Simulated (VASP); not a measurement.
Consider the following.

```xyz
4
Lattice="3.5036 0.0000 0.0701 0.0000 3.5036 0.0000 0.0701 0.0000 3.5036" Properties=species:S:1:pos:R:3 pbc="T T T"
Si     0.0000     0.0000     0.0000
Ni     0.0350     1.7518     1.7518
Ni     1.7868     0.0000     1.7868
Ni     1.7518     1.7518     0.0350
```

Computed with PBE GGA, VASP's PBE PAW potentials (set 64) (plane waves; VASP). Run with 480 eV cut-off, 8×8×8 Γ-centred mesh, first-order Methfessel-Paxton smearing of 0.10 eV, potentials Si Ni.

Question: Estimate the energy per atom (σ→0), band gap (on the k-mesh) with the smallest direct gap where there is one.

Answer: 
```yaml
band gap (on the k-mesh): none (metal, semimetal or under 0.01 eV)
energy per atom (σ→0): -570.5 kJ/mol of atoms
```

Only differences to runs with the same potentials and settings are physical.

The compound is Ni3Si in the L1_2 structure. This cell was strained or had an atom moved on purpose. The run is not spin-polarised, so no magnetic state was tried.
